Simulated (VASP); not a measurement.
A periodic (110) film of ZnSe (zinc blende) under biaxial in-plane strain, normal axis and ions relaxed with PBEsol. Gaps from mBJ in VASP (PAW), over mesh and path in the film cell's folded zone. The cell is strained bulk without vacuum. At +0 % its normal axis relaxed to 3.996 Å, against 3.987 Å in the cubic crystal, so that row keeps a small leftover strain and slopes taken from it are rough.

| strain (%) | gap (eV) |
|---|---|
| -1 | 2.832 |
| +0 | 2.825 |
| +1 | 2.737 |

Task: Take the slope on the side of tension and predict the gap at +2 %.

Result: The slope is -0.088 eV per cent, which gives 2.825 + (-0.088)(+2) = 2.65 eV. The run gave 2.62 eV, -0.03 eV from the line.

Runs of the series that failed, ran out of time, didn't relax or are held back are left out.

The compound is ZnSe in the zinc blende structure.
